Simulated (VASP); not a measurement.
A convergence study with VASP on Ni (fcc): a few settings are varied, all else stays as given below, so the limit is that of these other settings. The cell's lengths are 1 % over those of the tabulated start, so it is off equilibrium.

```
CELL_PARAMETERS angstrom
      0.00000     1.77760     1.77760
      1.77760     0.00000     1.77760
      1.77760     1.77760     0.00000
ATOMIC_POSITIONS crystal
  Ni 0.00000 0.00000 0.00000
```
Starting moments (μB, in the order of the record's atoms Ni): 0.8.

All values below come from LDA (Ceperley-Alder, Perdew-Zunger), VASP's LDA PAW potentials (set 64) (plane waves; VASP 6.6.1). The last row used: ADDGRID = .TRUE., 500 eV cut-off, 20×20×20 Γ-centred mesh, first-order Methfessel-Paxton smearing of 0.10 eV, potentials Ni.

| setting | E (eV/atom) | pressure (GPa) | moment (μB) | plane waves |
|---|---|---|---|---|
| ADDGRID = unset, ENCUT = 200, PREC = Low | -5.9958 | -141.19 | 0.595 | 77 |
| ADDGRID = unset, ENCUT = 200, PREC = Normal | -5.9960 | -141.37 | 0.595 | 77 |
| ADDGRID = .TRUE., ENCUT = 200, PREC = Normal | -5.9960 | -141.41 | 0.595 | 77 |
| ADDGRID = unset, ENCUT = 200, PREC = Accurate | -5.9963 | … | 0.595 | 77 |
| ADDGRID = .TRUE., ENCUT = 200, PREC = Accurate | -5.9963 | -141.43 | 0.595 | 77 |
| ADDGRID = unset, ENCUT = 300, PREC = Low | -6.4985 | -21.87 | 0.617 | 141 |
| ADDGRID = unset, ENCUT = 300, PREC = Normal | -6.4987 | -22.06 | 0.617 | 141 |
| ADDGRID = .TRUE., ENCUT = 300, PREC = Normal | -6.4987 | -22.08 | 0.617 | 141 |
| ADDGRID = unset, ENCUT = 300, PREC = Accurate | -6.4988 | -22.05 | 0.617 | 141 |
| ADDGRID = .TRUE., ENCUT = 300, PREC = Accurate | -6.4988 | -22.07 | 0.617 | 141 |
| ADDGRID = unset, ENCUT = 400, PREC = Low | -6.4889 | -22.11 | 0.617 | 212 |
| ADDGRID = unset, ENCUT = 400, PREC = Normal | … | -22.31 | 0.617 | 212 |
| ADDGRID = .TRUE., ENCUT = 400, PREC = Normal | -6.4891 | -22.33 | 0.617 | 212 |
| ADDGRID = unset, ENCUT = 400, PREC = Accurate | -6.4891 | -22.31 | 0.617 | 212 |
| ADDGRID = .TRUE., ENCUT = 400, PREC = Accurate | -6.4891 | -22.31 | 0.617 | 212 |
| ADDGRID = unset, ENCUT = 500, PREC = Low | -6.4869 | -21.56 | 0.616 | 302 |
| ADDGRID = unset, ENCUT = 500, PREC = Normal | -6.4872 | -21.76 | 0.616 | 302 |
| ADDGRID = .TRUE., ENCUT = 500, PREC = Normal | -6.4871 | -21.77 | 0.616 | 302 |
| ADDGRID = unset, ENCUT = 500, PREC = Accurate | -6.4871 | -21.78 | 0.616 | 302 |
| ADDGRID = .TRUE., ENCUT = 500, PREC = Accurate | -6.4871 | -21.77 | 0.616 | 302 |

Q: Some entries are withheld; supply them.

A: 
- ADDGRID = unset, ENCUT = 400, PREC = Normal, E (eV/atom): -6.4892
- ADDGRID = unset, ENCUT = 200, PREC = Accurate, pressure (GPa): -141.42

Left out are rungs that failed or repeat a setting and relaxations that didn't move; long series are thinned to 24 rows.

The compound is Ni in the fcc structure. The cell was not relaxed at this level. The spin order is the one that the start imposed; others were not tried in this run.
